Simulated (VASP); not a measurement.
A convergence study with VASP on NaI (rock salt): one setting is varied, all else stays as given below, so the limit is that of these other settings. The cell's lengths are 1 % over those of the tabulated start and one atom is moved, so it is off equilibrium.

```yaml
crystal:
  lattice:
    - [0.00000, 3.26735, 3.26735]
    - [3.26735, 0.00000, 3.26735]
    - [3.26735, 3.26735, 0.00000]
  atoms:
    - { symbol: Na, position: [0.00000, 0.00000, 0.00000] }
    - { symbol: I, position: [0.49073, 0.50927, 0.50927] }
```

These are PBE GGA, VASP's PBE PAW potentials (set 64) (plane waves; VASP) values and carry that method's errors. The tightest run used: 1000 eV cut-off, 8×8×8 Γ-centred mesh, Gaussian smearing of 0.050 eV, potentials Na_pv I.

Gaps are read on the run's mesh, which can miss a band edge.

```csv
setting,E (eV/atom),pressure (GPa),gap on the mesh (eV),plane waves
ENCUT = 150,-0.5285,-78.62,3.482,303
ENCUT = 200,-2.5493,-11.86,3.550,464
ENCUT = 250,-2.6887,-1.36,3.562,638
```

Task: These are the cheaper rows. Estimate the results at ENCUT = 1000, and how far the last row shown lies from them.

Result: 
| quantity | tightest run | last row shown is off by |
|---|---|---|
| E (eV/atom) | -2.6930 | 0.0043 |
| pressure (GPa) | 0.00 | -1.36 |
| gap on the mesh (eV) | 3.568 | -0.005 |

Left out are rungs that failed or repeat a setting and relaxations that didn't move; long series are thinned to 24 rows.

The compound is NaI in the rock salt structure. The cell was not relaxed at this level, it is distorted from the ideal structure.
